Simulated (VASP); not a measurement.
Method: PBE GGA with D4 dispersion, VASP's PBE PAW potentials (set 64) (plane waves; VASP).

Input for VASP

### INCAR
```
! general
SYSTEM  = CuAu
PREC    = Accurate
ENCUT   = 520
LREAL   = F
LASPH   = T
ICHARG  = 11

! electronic loop
EDIFF   = 1E-7
NELM    = 100
ALGO    = Normal
LMAXMIX = 6

! smearing
ISMEAR  = 0
SIGMA   = 0.05

! functional
GGA     = PE
IVDW    = 13

! output
LWAVE   = F
LCHARG  = F
LORBIT  = 11
```

**POSCAR**
```
CuAu
1.0
  2.8492917914   0.0000000000   0.0000000000
  0.0000000000   2.8492917914   0.0000000000
  0.0000000000   0.0000000000   3.5611627499
Cu Au
1 1
direct
  0.0000000000   0.0000000000   0.0000000000
  0.5000000000   0.5000000000   0.5000000000
```

### KPOINTS
```
k-points along high-symmetry lines
10
Line-mode
Reciprocal
  0.000000   0.000000   0.000000 ! GAMMA
  0.000000   0.500000   0.000000 ! X

  0.000000   0.500000   0.000000 ! X
  0.500000   0.500000   0.000000 ! M

  0.500000   0.500000   0.000000 ! M
  0.000000   0.000000   0.000000 ! GAMMA

  0.000000   0.000000   0.000000 ! GAMMA
  0.000000   0.000000   0.500000 ! Z

  0.000000   0.000000   0.500000 ! Z
  0.000000   0.500000   0.500000 ! R

  0.000000   0.500000   0.500000 ! R
  0.500000   0.500000   0.500000 ! A

  0.500000   0.500000   0.500000 ! A
  0.000000   0.000000   0.500000 ! Z

  0.000000   0.500000   0.000000 ! X
  0.000000   0.500000   0.500000 ! R

  0.500000   0.500000   0.000000 ! M
  0.500000   0.500000   0.500000 ! A
```

POTCAR, in this order: Cu Au (PBE.64 set). Program: vasp_std. Read from the step before: CHGCAR.

The run wrote:

**OSZICAR**
```
       N       E                     dE             d eps       ncg     rms          rms(c)
DAV:   1     0.134820963044E+03    0.13482E+03   -0.11568E+04  2810   0.214E+03
DAV:   2    -0.141774798199E+01   -0.13624E+03   -0.12866E+03  2784   0.339E+02
DAV:   3    -0.607928786653E+01   -0.46615E+01   -0.45792E+01  3372   0.725E+01
DAV:   4    -0.613106396263E+01   -0.51776E-01   -0.51762E-01  3256   0.650E+00
DAV:   5    -0.613271841794E+01   -0.16545E-02   -0.16544E-02  4019   0.126E+00
DAV:   6    -0.613274627343E+01   -0.27855E-04   -0.27856E-04  3401   0.105E-01
DAV:   7    -0.613274719382E+01   -0.92039E-06   -0.92063E-06  3940   0.161E-02
DAV:   8    -0.613274720301E+01   -0.91895E-08   -0.99757E-08  2607   0.122E-03
   1 F= -.73249317E+01 E0= -.73234796E+01  d E =-.290415E-02
```

File OUTCAR:
```
 val. band max:        8.3891740468   @ k =   0.0000   0.5000   0.2222

 cond. band min:       8.4132790315   @ k =   0.0000   0.5000   0.1667



 k-point     1 :       0.0000    0.0000    0.0000
  band No.  band energies     occupation
      1      -0.9865      2.00000
      2       2.2661      2.00000
      3       2.3929      2.00000
      4       4.6850      2.00000
      5       4.6850      2.00000
      6       5.6291      2.00000
      7       6.0881      2.00000
      8       6.7403      2.00000
      9       7.1308      2.00000
     10       7.3493      2.00000
     11       7.3493      2.00000
     12      11.6380      0.00000
     13      17.8097      0.00000
     14      18.2910      0.00000
     15      18.2910      0.00000

 k-point     2 :       0.0000    0.0556    0.0000
  band No.  band energies     occupation
      1      -0.9164      2.00000
      2       2.3023      2.00000
      3       2.4295      2.00000
      4       4.6490      2.00000
      5       4.7020      2.00000
      6       5.6019      2.00000
      7       6.0985      2.00000
      8       6.7339      2.00000
      9       7.0970      2.00000
     10       7.2495      2.00000
     11       7.3332      2.00000
     12      11.8309      0.00000
     13      17.3847      0.00000
     14      18.2450      0.00000
     15      18.4150      0.00000

 k-point     3 :       0.0000    0.1111    0.0000
  band No.  band energies     occupation
      1      -0.7096      2.00000
      2       2.3911      2.00000
      3       2.5547      2.00000
      4       4.5435      2.00000
      5       4.7518      2.00000
      6       5.5224      2.00000
      7       6.1245      2.00000
      8       6.7194      2.00000
      9       7.0047      2.00000
     10       7.0050      2.00000
     11       7.2855      2.00000
     12      12.3542      0.00000
     13      16.2939      0.00000
     14      18.2192      0.00000
     15      18.7766      0.00000

...
```

The density is held fixed in this step, so its total energy and stress have no physical meaning. Unless said otherwise, spin-orbit coupling is left out, though it shifts the bands of the heavy elements here.

The compound is CuAu in the L1_0 structure. It was relaxed first. It is a metal: the lines "val. band max" and "cond. band min" only give the sampled levels next to this run's Fermi level, and the space between them is no band gap. That Fermi level and the occupations come from the k-points on the path alone, so the metal's true Fermi level has to be taken from the self-consistent run on a full mesh.
